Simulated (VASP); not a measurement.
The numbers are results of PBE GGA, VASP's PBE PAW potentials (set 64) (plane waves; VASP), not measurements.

Gaps are without spin-orbit coupling.

Problem. Order these relaxed crystals by band gap, smallest first: 4H-SiC, P6_3mc (186); ZnSiP2, I-42d (122); AlP, F-43m (216); FeS2, Pa-3 (205).

Solution. FeS2, Pa-3 (205) (0.45 eV), ZnSiP2, I-42d (122) (1.34 eV), AlP, F-43m (216) (1.63 eV), 4H-SiC, P6_3mc (186) (2.22 eV)
